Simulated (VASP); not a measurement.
# InBiN2 (R-3m) in VASP: single point with PBEsol

Aim: the single point of InBiN2 with PBEsol.

All numbers are computed with VASP 6.6.1; they aren't measurements. Logs are shortened: lines on timing, memory, paths and dates and some standing lists are left out, and cuts for length are marked.

**1. The structure**

The structure is trigonal, space group R-3m (No. 166). Conventional cell: a = 3.359 Å, b = 3.359 Å, c = 16.454 Å, α = 90.00°, β = 90.00°, γ = 120.00°. Around In (site symmetry -3m) lie 6 N at 2.37 to 2.38 Å. Around Bi (site symmetry -3m) lie 6 N at 2.37 to 2.38 Å. N (site symmetry 3m) has 3 In at 2.37 to 2.38 Å and 3 Bi at 2.37 to 2.38 Å as nearest neighbours.

The cell was built by a generator and needn't be a form met in nature.

**2. Single point, PBEsol**

File INCAR:

```
  PREC = Accurate
  ENCUT = 520
  EDIFF = 1E-7
  ISMEAR = 0
  SIGMA = 0.1
  LREAL = F
  LASPH = T
  NELM = 60
  ALGO = Normal
  ISIF = 2
  LWAVE = F
  LCHARG = F
  GGA = PS
  NBANDS = 27
```

File KPOINTS:

```
Automatic mesh
0
Gamma
  6 6 6
```

File POSCAR:

```
InBiN2
1.0
    1.6793790000      0.9695900000      5.4848280000
   -1.6793790000      0.9695900000      5.4848280000
    0.0000000000     -1.9391790000      5.4848280000
In Bi N
1 1 2
Direct
    1.0000000000      0.0000000000      0.0000000000
    0.5000000000      0.5000000000      0.5000000000
    0.2500000000      0.2500000000      0.2500000000
    0.7500000000      0.7500000000      0.7500000000
```

Potentials or basis: VASP PAW PBE potentials, release 64 (In_d, Bi_d, N).

Command:

```console
> cat potpaw_PBE.64/In_d/POTCAR potpaw_PBE.64/Bi_d/POTCAR potpaw_PBE.64/N/POTCAR > POTCAR
> mpirun -np 1 vasp_std > vasp.out
```

OUTCAR:

```text
PREC = Accurate
   ENCUT = 520
   EDIFF = 1E-7
   ISMEAR = 0
   LREAL = F
   LASPH = T
   NELM = 60
   ISIF = 2
   GGA = PS

 ion  position               nearest neighbor table
   1  0.000  0.000  0.000-   4 2.37   3 2.37   4 2.38   4 2.38   3 2.38   3 2.38   2 3.36   2 3.36
                             2 3.36   2 3.36   2 3.36   2 3.36
   2  0.500  0.500  0.500-   3 2.37   4 2.37   3 2.38   3 2.38   4 2.38   4 2.38   1 3.36   1 3.36
                             1 3.36   1 3.36   1 3.36   1 3.36
   3  0.250  0.250  0.250-   1 2.37   2 2.37   1 2.38   1 2.38   2 2.38   2 2.38
   4  0.750  0.750  0.750-   2 2.37   1 2.37   2 2.38   2 2.38   1 2.38   1 2.38

  LATTYP: Found a trigonal (rhomboedric) cell.
 ALAT       =     5.8175387221
 COS(alpha) =     0.8333332884

  Lattice vectors:

 A1 = (   1.6793790000,   0.9695900000,   5.4848280000)
 A2 = (  -1.6793790000,   0.9695900000,   5.4848280000)
 A3 = (   0.0000000000,  -1.9391790000,   5.4848280000)

Analysis of symmetry for initial positions (statically):
=====================================================================
 Subroutine PRICEL returns:
 Original cell was already a primitive cell.

 Routine SETGRP: Setting up the symmetry group for a
 trigonal (rhombohedral) supercell.

 Subroutine GETGRP returns: Found 12 space group operations
 (whereof 12 operations were pure point group operations)
 out of a pool of 12 trial point group operations.

The static configuration has the point symmetry D_3d.

Analysis of symmetry for dynamics (positions and initial velocities):
=====================================================================
 Subroutine PRICEL returns:
 Original cell was already a primitive cell.

 Routine SETGRP: Setting up the symmetry group for a
 trigonal (rhombohedral) supercell.

 Subroutine GETGRP returns: Found 12 space group operations
 (whereof 12 operations were pure point group operations)
 out of a pool of 12 trial point group operations.

The dynamic configuration has the point symmetry D_3d.

 Subroutine INISYM returns: Found 12 space group operations
 (whereof 12 operations are pure point group operations),
 and found     1 'primitive' translations

----------------------------------------------------------------------------------------

                                     Primitive cell

  volume of cell :      53.5860

[... 92 lines left out ...]
   EDIFF  = 0.1E-06   stopping-criterion for ELM
   LREAL  =      F    real-space projection
   EDIFFG = 0.1E-05   stopping-criterion for IOM
   NSW    =      0    number of steps for IOM
   IBRION =     -1    ionic relax: 0-MD 1-quasi-New 2-CG
   NFREE  =      0    steps in history (QN), initial steepest desc. (CG)
   ISIF   =      2    stress and relaxation
   ISYM   =      2    0-nonsym 1-usesym 2-fastsym
   POTIM  = 0.5000    time-step for ionic-motion
   TEBEG  =    0.0;   TEEND  =   0.0 temperature during run
   PSTRESS=    0.0 pullay stress
   NELECT =      38.0000    total number of electrons
   NUPDOWN=      -1.0000    fix difference up-down
   EMIN   =  10.00;   EMAX   =-10.00  energy-range for DOS
   EFERMI =   0.00;   METHOD = LEGACY
   ISMEAR =     0;   SIGMA  =   0.10  broadening in eV -4-tet -1-fermi 0-gaus
   EFERMI_NEDOS =   21; number of points for ismear=-14 and -15
   IALGO  =     38    algorithm
   IMIX   =      4    mixing-type and parameters
     AMIX     =   0.40;   BMIX     =  1.00
     AMIX_MAG =   1.60;   BMIX_MAG =  1.00
  volume/ion in A,a.u.               =      13.40        90.40
  Fermi-wavevector in a.u.,A,eV,Ry     =   1.459886  2.758785 28.997663  2.131268
  Thomas-Fermi vector in A             =   2.576401
   LORBIT       =      0    0 simple, 1 ext, 2 COOP (PROOUT), +10 PAW based schemes
   GGA     = PS    functional components
   LHFCALC =     F    Hartree Fock is set to
   AEXX    =    0.0000 exact exchange contribution
   IVDW    =     0    specifies the selected vdW correction
   LEPSILON=     F    determine dielectric tensor
   LRPA    =     F    only Hartree local field effects (RPA)
 non-spin polarized calculation
 Gauss-broadening in eV      SIGMA  =   0.10
  energy-cutoff  :      520.00
  volume of cell :       53.59
 maximum number of plane-waves:      1460
 NGX is ok and might be reduce to    48
   NGX = 21   NGY = 21   NGZ = 21

 number of electron      37.9999999 magnetization

 Free energy of the ion-electron system (eV)
  ---------------------------------------------------
  ext. energy  EPLUGINS =         0.00000000
  ---------------------------------------------------
  free energy    TOTEN  =       -22.12130549 eV

  energy without entropy =      -22.11792662  energy(sigma->0) =      -22.11961605

 E-fermi :  11.1340     XC(G=0): -12.3324

 val. band max:       11.1003810614   @ k =   0.0000   0.0000   0.0000
 cond. band min:      11.1403046739   @ k =   0.5000   0.5000   0.5000
 fundamental gap:      0.0399236125
 Fermi energy:        11.1339701922

 k-point     1 :       0.0000    0.0000    0.0000
  band No.  band energies     occupation
      1     -12.3179      2.00000
      2     -12.3053      2.00000
      3     -12.3053      2.00000
      4     -12.1509      2.00000
      5     -12.1509      2.00000
      6      -6.9407      2.00000
[... 709 lines left out ...]
     26      19.2520      0.00000
     27      20.4234      0.00000

 [... further k-points ...]

------------------------ aborting loop because EDIFF is reached ----------------------------------------

  FORCE on cell =-STRESS in cart. coord.  units (eV):
  Direction    XX          YY          ZZ          XY          YZ          ZX
  --------------------------------------------------------------------------------------
  -------------------------------------------------------------------------------------
  Total        6.2606849      6.2606816      5.4650310      0.0000000      0.0000003      0.0000000
  in kB      187.1894921    187.1893951    163.4000767      0.0000000      0.0000099      0.0000000
  external PRESSURE =     179.2596546 kB  Pullay stress =       0.0000000 kB

 VOLUME and BASIS-vectors are now :
 -----------------------------------------------------------------------------
  energy-cutoff  :      520.00
  volume of cell :       53.59
      direct lattice vectors                 reciprocal lattice vectors
     1.679379000  0.969590000  5.484828000     0.297729101  0.171894021  0.060773697
    -1.679379000  0.969590000  5.484828000    -0.297729101  0.171894021  0.060773697
     0.000000000 -1.939179000  5.484828000     0.000000000 -0.343788042  0.060773729

 POSITION                                       TOTAL-FORCE (eV/Angst)
 -----------------------------------------------------------------------------------
      0.00000      0.00000      0.00000         0.000000     -0.000000      0.000000
      0.00000      0.00000      8.22724        -0.000000     -0.000000     -0.000000
      0.00000      0.00000      4.11362         0.000000      0.000000      1.876133
      0.00000      0.00000     12.34086         0.000000     -0.000000     -1.876133
 -----------------------------------------------------------------------------------
    total drift:                                0.000000      0.000000     -0.000000

  FREE ENERGIE OF THE ION-ELECTRON SYSTEM (eV)
  ---------------------------------------------------
  free  energy   TOTEN  =       -22.1213054886 eV

  energy  without entropy=      -22.1179266172  energy(sigma->0) =      -22.11961605
```

Wall time 1.8 min (1 thread of AMD EPYC 9R45 (Zen 5), shared host); peak memory 0.32 GiB.

Results:

```yaml
Free_energy: -22.1213 eV
Pressure: 17.9 GPa
Largest_force: 1.876 eV/Å
Band_gap_on_the_k_mesh: none (metal or under the smearing width)
```

Forces in eV/Å, atoms in the order of the input:
```
In   0.000  0.000  0.000
Bi   0.000  0.000  0.000
N    0.000  0.000  1.876
N    0.000  0.000 -1.876
```

Caveat: the k mesh is coarse (spacing up to 0.37 Å⁻¹), so the values aren't converged; so large a pressure means that the cell lies far from this level's equilibrium, or that cutoff or potentials fall short; the potentials were made for another functional, which shifts forces and pressure; spin-orbit coupling is left out, which moves the levels of the heavy elements.
